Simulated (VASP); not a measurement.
# SnHgTe2 (CuAu-ordered zincblende type (invented)) (P-4m2) in VASP: notebook

SnHgTe2 (CuAu-ordered zincblende type (invented)) is run at these levels: PBE; tasks: single point, relaxation of cell and atoms.

Everything below comes from runs of VASP 6.6.1. Logs are shortened: lines on timing, memory, paths and dates and some standing lists are left out, and cuts for length are marked.

## 1. The cell of the first run

It takes space group P-4m2 (No. 115, tetragonal). The conventional cell has a = 4.853 Å, b = 4.853 Å, c = 7.059 Å, α = 90.00°, β = 90.00°, γ = 90.00°. Within 3.8 Å of Hg (site symmetry -4m2) lie 4 Te at 2.90 Å. Within 4.1 Å of Sn (site symmetry -4m2) lie 4 Te at 3.11 Å. Within 3.8 Å of Te (site symmetry 2mm) lie 2 Hg at 2.90 Å and 2 Sn at 3.11 Å.

## 2. Single point, PBE

INCAR reads:

```
ALGO = Normal
EDIFF = 1E-6
ENCUT = 520
GGA = PE
ISIF = 2
ISMEAR = 0
LASPH = T
LCHARG = F
LREAL = F
LWAVE = F
NBANDS = 27
NELM = 60
PREC = Accurate
SIGMA = 0.1
```

KPOINTS reads:

```
k-points
0
Gamma
  4 4 4
```

POSCAR reads:

```
SnHgTe2
1.0
    4.8526158508      0.0000000000      0.0000000000
    0.0000000000      4.8526158508      0.0000000000
    0.0000000000      0.0000000000      7.0589110872
Hg Sn Te
1 1 2
Direct
    0.0000000000      0.0000000000      0.0000000000
    0.5000000000      0.5000000000      0.5000000000
    0.0000000000      0.5000000000      0.2244996031
    0.5000000000      0.0000000000      0.7755003969
```

Potentials or basis: VASP PAW PBE potentials, release 64 (Hg, Sn_d, Te).

The run is started by

```bash
$ cat potpaw_PBE.64/Hg/POTCAR potpaw_PBE.64/Sn_d/POTCAR potpaw_PBE.64/Te/POTCAR > POTCAR
$ mpirun -np 1 vasp_std > vasp.out
```

OUTCAR:

```text
EDIFF = 1E-6
   ENCUT = 520
   GGA = PE
   ISIF = 2
   ISMEAR = 0
   LASPH = T
   LREAL = F
   NELM = 60
   PREC = Accurate

 ion  position               nearest neighbor table
   1  0.000  0.000  0.000-   3 2.90   4 2.90   3 2.90   4 2.90
   2  0.500  0.500  0.500-   3 3.11   4 3.11   4 3.11   3 3.11
   3  0.000  0.500  0.224-   1 2.90   1 2.90   2 3.11   2 3.11
   4  0.500  0.000  0.776-   1 2.90   1 2.90   2 3.11   2 3.11

  LATTYP: Found a simple tetragonal cell.
 ALAT       =     4.8526158508
 C/A-ratio  =     1.4546610126

  Lattice vectors:

 A1 = (   4.8526158508,   0.0000000000,   0.0000000000)
 A2 = (   0.0000000000,   4.8526158508,   0.0000000000)
 A3 = (   0.0000000000,   0.0000000000,   7.0589110872)

Analysis of symmetry for initial positions (statically):
=====================================================================
 Subroutine PRICEL returns:
 Original cell was already a primitive cell.

 Routine SETGRP: Setting up the symmetry group for a
 simple tetragonal supercell.

 Subroutine GETGRP returns: Found  8 space group operations
 (whereof  8 operations were pure point group operations)
 out of a pool of 16 trial point group operations.

The static configuration has the point symmetry D_2d.

Analysis of symmetry for dynamics (positions and initial velocities):
=====================================================================
 Subroutine PRICEL returns:
 Original cell was already a primitive cell.

 Routine SETGRP: Setting up the symmetry group for a
 simple tetragonal supercell.

 Subroutine GETGRP returns: Found  8 space group operations
 (whereof  8 operations were pure point group operations)
 out of a pool of 16 trial point group operations.

The dynamic configuration has the point symmetry D_2d.

 Subroutine INISYM returns: Found  8 space group operations
 (whereof  8 operations are pure point group operations),
 and found     1 'primitive' translations

----------------------------------------------------------------------------------------

                                     Primitive cell

  volume of cell :     166.2224

  direct lattice vectors                    reciprocal lattice vectors
     4.852615851  0.000000000  0.000000000     0.206074421  0.000000000  0.000000000
     0.000000000  4.852615851  0.000000000     0.000000000  0.206074421  0.000000000
     0.000000000  0.000000000  7.058911087     0.000000000  0.000000000  0.141664909

  length of vectors
     4.852615851  4.852615851  7.058911087     0.206074421  0.206074421  0.141664909

  position of ions in fractional coordinates (direct lattice)
     0.000000000  0.000000000  0.000000000
     0.500000000  0.500000000  0.500000000
     0.000000000  0.500000000  0.224499603
     0.500000000  0.000000000  0.775500397

  ion indices of the primitive-cell ions
   primitive index   ion index
                 1           1
                 2           2
                 3           3
                 4           4

----------------------------------------------------------------------------------------

 KPOINTS: k-points

Automatic generation of k-mesh.
 Grid dimensions read from file:
 generate k-points for:    4    4    4

 Generating k-lattice:

  Cartesian coordinates                     Fractional coordinates (reciprocal lattice)
     0.051518605  0.000000000  0.000000000     0.250000000  0.000000000  0.000000000
     0.000000000  0.051518605  0.000000000     0.000000000  0.250000000  0.000000000
     0.000000000  0.000000000  0.035416227     0.000000000  0.000000000  0.250000000

  Length of vectors
     0.051518605  0.051518605  0.035416227

  Shift w.r.t. Gamma in fractional coordinates (k-lattice)
     0.000000000  0.000000000  0.000000000

 Subroutine IBZKPT returns following result:
 ===========================================

 Found     18 irreducible k-points:

 Following reciprocal coordinates:
            Coordinates               Weight
  0.000000  0.000000  0.000000      1.000000
  0.250000  0.000000  0.000000      4.000000
  0.500000  0.000000  0.000000      2.000000
  0.250000  0.250000  0.000000      4.000000
  0.500000  0.250000  0.000000      4.000000
  0.500000  0.500000  0.000000      1.000000
[... 10 lines left out ...]
  0.500000  0.250000  0.500000      4.000000
  0.500000  0.500000  0.500000      1.000000
   k-points           NKPTS =     18   k-points in BZ     NKDIM =     18   number of bands    NBANDS=     27
   number of dos      NEDOS =    301   number of ions     NIONS =      4
   total plane-waves  NPLWV =  69984
   dimension x,y,z NGX =    36 NGY =   36 NGZ =   54
   dimension x,y,z NGXF=    72 NGYF=   72 NGZF=  108
   ions per type =               1   1   2
   NGX,Y,Z   is equivalent  to a cutoff of  12.33, 12.33, 12.72 a.u.
   NGXF,Y,Z  is equivalent  to a cutoff of  24.67, 24.67, 25.44 a.u.
 SYSTEM =  unknown system
   PREC   = accura    normal or accurate (medium, high low for compatibility)
   ISTART =      0    job   : 0-new  1-cont  2-samecut
   ICHARG =      2    charge: 1-file 2-atom 10-const
   ISPIN  =      1    spin polarized calculation?
   LNONCOLLINEAR =      F non collinear calculations
   LSORBIT =      F    spin-orbit coupling
   LASPH  =      T    aspherical Exc in radial PAW
   ENCUT  =  520.0 eV  38.22 Ry    6.18 a.u.   9.02  9.02 13.12*2*pi/ulx,y,z
   NELM   =     60;   NELMIN=  2; NELMDL= -5     # of ELM steps
   EDIFF  = 0.1E-05   stopping-criterion for ELM
   LREAL  =      F    real-space projection
   EDIFFG = 0.1E-04   stopping-criterion for IOM
   NSW    =      0    number of steps for IOM
   IBRION =     -1    ionic relax: 0-MD 1-quasi-New 2-CG
   NFREE  =      0    steps in history (QN), initial steepest desc. (CG)
   ISIF   =      2    stress and relaxation
   ISYM   =      2    0-nonsym 1-usesym 2-fastsym
   POTIM  = 0.5000    time-step for ionic-motion
   TEBEG  =    0.0;   TEEND  =   0.0 temperature during run
   PSTRESS=    0.0 pullay stress
   NELECT =      38.0000    total number of electrons
   NUPDOWN=      -1.0000    fix difference up-down
   EMIN   =  10.00;   EMAX   =-10.00  energy-range for DOS
   EFERMI =   0.00;   METHOD = LEGACY
   ISMEAR =     0;   SIGMA  =   0.10  broadening in eV -4-tet -1-fermi 0-gaus
   EFERMI_NEDOS =   21; number of points for ismear=-14 and -15
   IALGO  =     38    algorithm
   IMIX   =      4    mixing-type and parameters
     AMIX     =   0.40;   BMIX     =  1.00
     AMIX_MAG =   1.60;   BMIX_MAG =  1.00
  volume/ion in A,a.u.               =      41.56       280.43
  Fermi-wavevector in a.u.,A,eV,Ry     =   1.001013  1.891639 13.633393  1.002026
  Thomas-Fermi vector in A             =   2.133407
   LORBIT       =      0    0 simple, 1 ext, 2 COOP (PROOUT), +10 PAW based schemes
   GGA     = PE    functional components
   LHFCALC =     F    Hartree Fock is set to
   AEXX    =    0.0000 exact exchange contribution
   IVDW    =     0    specifies the selected vdW correction
   LEPSILON=     F    determine dielectric tensor
   LRPA    =     F    only Hartree local field effects (RPA)
 non-spin polarized calculation
 Gauss-broadening in eV      SIGMA  =   0.10
  energy-cutoff  :      520.00
  volume of cell :      166.22
 maximum number of plane-waves:      4528
   NGX = 19   NGY = 19   NGZ = 27

 number of electron      38.0000011 magnetization

 Free energy of the ion-electron system (eV)
  ---------------------------------------------------
  ext. energy  EPLUGINS =         0.00000000
  ---------------------------------------------------
  free energy    TOTEN  =       -10.57170838 eV

  energy without entropy =      -10.56746960  energy(sigma->0) =      -10.56958899

 E-fermi :   2.9119     XC(G=0):  -7.8898

 val. band max:        2.8590756768   @ k =   0.0000   0.0000   0.5000
 cond. band min:       3.0757277386   @ k =   0.5000   0.5000   0.5000
 fundamental gap:      0.2166520618
 Fermi energy:         2.9118759508

 k-point     1 :       0.0000    0.0000    0.0000
  band No.  band energies     occupation
      1     -18.7210      2.00000
      2     -18.7107      2.00000
      3     -18.7026      2.00000
      4     -18.7026      2.00000
      5     -18.6908      2.00000
      6      -8.6634      2.00000
[... 19 lines left out ...]
     26       8.8788      0.00000
     27       9.4522      0.00000

 k-point     2 :       0.2500    0.0000    0.0000
  band No.  band energies     occupation
      1     -18.7194      2.00000
      2     -18.7110      2.00000
      3     -18.7039      2.00000
      4     -18.7026      2.00000
      5     -18.6905      2.00000
      6      -8.4956      2.00000
[... 19 lines left out ...]
     26       8.5467      0.00000
     27       8.6006      0.00000

 k-point     3 :       0.5000    0.0000    0.0000
  band No.  band energies     occupation
      1     -18.7178      2.00000
      2     -18.7114      2.00000
      3     -18.7053      2.00000
      4     -18.7025      2.00000
      5     -18.6901      2.00000
      6      -8.1987      2.00000
[... 19 lines left out ...]
     26       7.8390      0.00000
     27       9.4382      0.00000

 k-point     4 :       0.2500    0.2500    0.0000
  band No.  band energies     occupation
      1     -18.7178      2.00000
      2     -18.7114      2.00000
      3     -18.7039      2.00000
      4     -18.7038      2.00000
      5     -18.6901      2.00000
      6      -8.3420      2.00000
[... 19 lines left out ...]
     26       7.7915      0.00000
     27       8.3820      0.00000

 k-point     5 :       0.5000    0.2500    0.0000
  band No.  band energies     occupation
      1     -18.7161      2.00000
      2     -18.7117      2.00000
      3     -18.7053      2.00000
      4     -18.7038      2.00000
      5     -18.6898      2.00000
      6      -8.0834      2.00000
[... 19 lines left out ...]
     26       8.5643      0.00000
     27       9.4979      0.00000

 k-point     6 :       0.5000    0.5000    0.0000
  band No.  band energies     occupation
      1     -18.7144      2.00000
      2     -18.7121      2.00000
      3     -18.7052      2.00000
      4     -18.7052      2.00000
      5     -18.6895      2.00000
      6      -7.9552      2.00000
[... 264 lines left out ...]
      1     -18.7178      2.00000
      2     -18.7114      2.00000
      3     -18.7054      2.00000
      4     -18.7025      2.00000
      5     -18.6901      2.00000
      6      -8.1931      2.00000
[... 19 lines left out ...]
     26       8.6103      0.00000
     27       9.2348      0.00000

 k-point    16 :       0.2500    0.2500    0.5000
  band No.  band energies     occupation
      1     -18.7178      2.00000
      2     -18.7114      2.00000
      3     -18.7039      2.00000
      4     -18.7038      2.00000
      5     -18.6901      2.00000
      6      -8.1739      2.00000
[... 19 lines left out ...]
     26       7.5775      0.00000
     27       9.0185      0.00000

 k-point    17 :       0.5000    0.2500    0.5000
  band No.  band energies     occupation
      1     -18.7161      2.00000
      2     -18.7117      2.00000
      3     -18.7053      2.00000
      4     -18.7038      2.00000
      5     -18.6898      2.00000
      6      -8.0798      2.00000
[... 19 lines left out ...]
     26       8.8286      0.00000
     27       8.9272      0.00000

 k-point    18 :       0.5000    0.5000    0.5000
  band No.  band energies     occupation
      1     -18.7144      2.00000
      2     -18.7121      2.00000
      3     -18.7052      2.00000
      4     -18.7052      2.00000
      5     -18.6894      2.00000
      6      -7.9543      2.00000
[... 19 lines left out ...]
     26       7.7296      0.00000
     27       9.7099      0.00000

------------------------ aborting loop because EDIFF is reached ----------------------------------------

  FORCE on cell =-STRESS in cart. coord.  units (eV):
  Direction    XX          YY          ZZ          XY          YZ          ZX
  --------------------------------------------------------------------------------------
  -------------------------------------------------------------------------------------
  Total        0.2316079      0.2316079      0.2823455      0.0000000      0.0000000      0.0000000
  in kB        2.2324120      2.2324120      2.7214593      0.0000000      0.0000000      0.0000000
  external PRESSURE =       2.3954278 kB  Pullay stress =       0.0000000 kB

 VOLUME and BASIS-vectors are now :
 -----------------------------------------------------------------------------
  energy-cutoff  :      520.00
  volume of cell :      166.22
      direct lattice vectors                 reciprocal lattice vectors
     4.852615851  0.000000000  0.000000000     0.206074421  0.000000000  0.000000000
     0.000000000  4.852615851  0.000000000     0.000000000  0.206074421  0.000000000
     0.000000000  0.000000000  7.058911087     0.000000000  0.000000000  0.141664909

 POSITION                                       TOTAL-FORCE (eV/Angst)
 -----------------------------------------------------------------------------------
      0.00000      0.00000      0.00000        -0.000000     -0.000000      0.000000
      2.42631      2.42631      3.52946        -0.000000      0.000000      0.000000
      0.00000      2.42631      1.58472         0.000000     -0.000000      0.056082
      2.42631      0.00000      5.47419        -0.000000     -0.000000     -0.056082
 -----------------------------------------------------------------------------------
    total drift:                                0.000000      0.000000      0.000000

  FREE ENERGIE OF THE ION-ELECTRON SYSTEM (eV)
  ---------------------------------------------------
  free  energy   TOTEN  =       -10.5717083819 eV

  energy  without entropy=      -10.5674696024  energy(sigma->0) =      -10.56958899
```

It took 48 s on 1 thread of AMD EPYC 7R13 (Zen 3), shared host; peak memory 0.27 GiB.

What came out:

- Free energy: -10.5717 eV
- Pressure: 0.2 GPa
- Largest force: 0.056 eV/Å
- Band gap on the k mesh: zero (band 19 reaches 3.08 eV, above the bottom of band 20 at 2.65 eV)

Forces on the atoms (eV/Å):
```
Hg   0.000  0.000  0.000
Sn   0.000  0.000  0.000
Te   0.000  0.000  0.056
Te   0.000  0.000 -0.056
```

Caveat: spin-orbit coupling is left out, which moves the levels of the heavy elements.

## 3. Relaxation of cell and atoms, PBE

This run uses another cell than the first one, of 32.55 Å³/atom, 0.783 times its volume.

INCAR reads:

```
SYSTEM = SnHgTe2
PREC = Accurate
ENCUT = 600
EDIFF = 1E-6
ISMEAR = 0
SIGMA = 0.1
LREAL = .FALSE.
LASPH = .TRUE.
NELM = 60
ALGO = Normal
ISIF = 3
LWAVE = .FALSE.
LCHARG = .FALSE.
GGA = PE
IBRION = 2
NSW = 100
EDIFFG = -0.05
```

KPOINTS reads:

```
Automatic mesh
0
G
  4 4 4
  0 0 0
```

POSCAR reads:

```
SnHgTe2
1.0
    4.5152300000      0.0000000000      0.0000000000
    0.0000000000      4.5152300000      0.0000000000
    0.0000000000      0.0000000000      6.3854900000
Hg Sn Te
1 1 2
Direct
    0.0000000000      0.0000000000      0.0000000000
    0.5000000000      0.5000000000      0.5000000000
    0.0000000000      0.5000000000      0.2500000000
    0.5000000000      0.0000000000      0.7500000000
```

Potentials or basis: VASP PAW PBE potentials, release 64 (Hg, Sn_d, Te).

The run is started by

```bash
$ cat potpaw_PBE.64/Hg/POTCAR potpaw_PBE.64/Sn_d/POTCAR potpaw_PBE.64/Te/POTCAR > POTCAR
$ mpirun -np 1 vasp_std > vasp.out
```

Run time: 4.6 min. Hardware: 1 thread of AMD EPYC 7R13 (Zen 3), shared host; peak memory 0.28 GiB.

The run converged. Its results:

```yaml
Free_energy: -10.5658 eV
Relaxed_volume: 41.91 Å³/atom
Relaxed_cell: a = 4.909 Å, b = 4.909 Å, c = 6.955 Å, α = 90.00°, β = 90.00°, γ = 90.00°
Space_group_after_relaxing_to_0.05_Å: P-4m2 (No. 115)
Energy_gained_by_relaxing: 337.0 meV/atom
Ionic_steps: 10
Pressure_after_relaxing: 0.0 GPa
Band_gap_on_the_k_mesh: zero (band 19 reaches 3.09 eV, above the bottom of band 20 at 2.60 eV)
```

Stress tensor (GPa, compression positive):
```
-0.03  0.00  0.00
 0.00 -0.03  0.00
 0.00  0.00  0.18
```

The path:
| step | energy change (eV) | largest force (eV/Å) | pressure (GPa) | volume (Å³) |
| --- | --- | --- | --- | --- |
| 1 | 0.0000 | 0.8763 | 12.20 | 130.18 |
| 2 | -1.2067 | 0.3513 | -1.71 | 182.66 |
| 3 | -1.2730 | 0.4978 | -0.05 | 170.00 |
| 4 | -1.2730 | 0.4869 | -0.22 | 170.87 |
| 5 | -1.2948 | 0.4319 | -0.20 | 170.59 |
| 6 | -1.3396 | 0.1652 | -0.23 | 169.73 |
| 7 | -1.2976 | 0.4935 | 0.01 | 168.03 |
| 8 | -1.3465 | 0.0026 | -0.22 | 169.28 |
| 9 | -1.3475 | 0.0008 | 0.21 | 166.64 |
| 10 | -1.3480 | 0.0001 | 0.04 | 167.62 |

Final structure:
```
Hg Sn Te
1.0
     4.90926    0.00000    0.00000
     0.00000    4.90926    0.00000
     0.00000    0.00000    6.95499
Hg Sn Te
1 1 2
Cartesian
  0.0000 0.0000 0.0000
  2.4546 2.4546 3.4775
  0.0000 2.4546 1.5712
  2.4546 4.9093 5.3838
```

Levels at points of the mesh, in eV from the Fermi level:
```csv
k point,band 17,band 18,band 19,band 20,band 21,band 22
"(0.00, 0.00, 0.00)",-1.22,-1.05,-1.05,0.57,0.91,1.93
"(0.50, 0.00, 0.00)",-2.09,-1.50,-0.28,1.09,2.19,2.30
"(0.50, 0.50, 0.00)",-2.73,-2.19,-0.48,0.96,0.96,1.33
"(0.00, 0.00, 0.50)",-1.74,-1.74,-0.11,0.52,0.93,2.54
"(0.50, 0.00, 0.50)",-1.60,-1.48,-1.47,-0.26,2.12,2.53
"(0.50, 0.50, 0.50)",-2.95,-2.54,0.24,2.14,2.14,2.38
```

Caveat: the volume moved by over 15 % at a fixed basis, so the end points are rough; spin-orbit coupling is left out, which moves the levels of the heavy elements; the relaxation stopped at a loose force limit of 0.05 eV/Å, so its end isn't a converged minimum.
